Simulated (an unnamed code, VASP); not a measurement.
## Two plane-wave programs on NaGeSe

```
CELL_PARAMETERS angstrom
4.33100 0.00000 0.00000
0.00000 4.33100 0.00000
0.00000 0.00000 6.97147
ATOMIC_POSITIONS crystal
Ge 0.00000 0.50000 0.64930
Ge 0.50000 0.00000 0.35070
Na 0.00000 0.00000 0.00000
Na 0.50000 0.50000 0.00000
Se 0.00000 0.50000 0.20560
Se 0.50000 0.00000 0.79440
```

The cell was built by a generator and needn't be a form met in nature.

Alike in both runs: task relaxation of cell and atoms; functional PBE; dispersion D4; k mesh 4 × 4 × 3; no spin polarisation.

```csv
,VASP,unnamed code
version,VASP 6.6.1,unnamed code
potentials or method,"VASP PAW PBE potentials, release 64 (Ge_d, Na_pv, Se)",PAW plane waves
plane-wave cutoff (eV),600,500
occupations,"fermi-dirac, width 0.1 eV",fermi-dirac
valence electrons in the cell,54,78
```

The unnamed code gave:

```
gap on the k mesh at the Fermi level, each at its own relaxed structure (eV) : none
relaxed volume (Å³/atom)                                                     : 21.94
relaxed cell length with the largest relative difference (Å)                 : 4.211
energy change over the relaxation (meV/atom)                                 : -239
```

Task: What did VASP give for the same quantities?

Result: gap on the k mesh at the Fermi level, each at its own relaxed structure (eV): none; relaxed volume (Å³/atom): 23.80; relaxed cell length with the largest relative difference (Å): 4.344; energy change over the relaxation (meV/atom): -237.

A gap of «none» marks a metal or a gap that the smearing closes. One of these differences is far larger than is usual between the two programs; its cause wasn't traced. The two sets of potentials don't hold the same shells in valence. The unnamed code warned: «dispersion_switch_in_reach».

Caveats: the k mesh is coarse (spacing up to 0.36 Å⁻¹), so the values aren't converged; pairwise dispersion overbinds metals, which lowers pressure and volume.
